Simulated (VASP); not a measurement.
Computed with PBE GGA, VASP's PBE PAW potentials (set 64) (plane waves; VASP 6.6.1).

Input for VASP

File KPOINTS:
```
Automatic mesh
0
G
  8 8 8
```

INCAR:
```
SYSTEM = Sb
PREC = Accurate
ENCUT = 480
EDIFF = 1E-7
NELM = 100
ALGO = Normal
LREAL = .FALSE.
LASPH = .TRUE.
ISMEAR = 0
SIGMA = 0.05
GGA = PE
LMAXMIX = 4
LWAVE = .FALSE.
LCHARG = .FALSE.
ISIF = 2
```

File POSCAR:
```
Sb
8.0425770
  0.5000000224  -0.2726645342  -0.0027350290
  0.5000000224   0.2726645342  -0.0027350290
  0.3492768277   0.0000000000   0.4463277224
Sb
2
Direct
  0.2329647319   0.2329647319   0.2329647319
  0.7670352681   0.7670352681   0.7670352681
```

POTCAR, in this order: Sb (PBE.64 set). Program: vasp_std.

Unless said otherwise, spin-orbit coupling is left out, though it shifts the bands of the heavy elements here.

**Question.** Estimate the energy per atom (σ→0), band gap (on the k-mesh).

**Answer.** 
```
Quantity                                                    Result
------------------------  ----------------------------------------
energy per atom (σ→0)                               -4.140 eV/atom
band gap (on the k-mesh)  none (metal, semimetal or under 0.01 eV)
```

**OSZICAR**
```
...
DAV:   7    -0.828065181940E+01   -0.23551E-04   -0.55435E-03  2760   0.655E-01    0.876E-02
DAV:   8    -0.828077621114E+01   -0.12439E-03   -0.15510E-04  3165   0.986E-02    0.215E-02
DAV:   9    -0.828080343591E+01   -0.27225E-04   -0.38860E-05  2817   0.474E-02    0.438E-03
DAV:  10    -0.828080429460E+01   -0.85869E-06   -0.31852E-06  3395   0.122E-02    0.146E-03
DAV:  11    -0.828080440726E+01   -0.11266E-06   -0.37888E-07  2783   0.480E-03    0.109E-03
DAV:  12    -0.828080462788E+01   -0.22062E-06   -0.64023E-08  1601   0.170E-03    0.275E-04
DAV:  13    -0.828080460538E+01    0.22503E-07   -0.93533E-09  1377   0.800E-04
   1 F= -.82808046E+01 E0= -.82806095E+01  d E =-.390265E-03
```

The compound is Sb in the a7 structure. This cell was strained or had an atom moved on purpose.
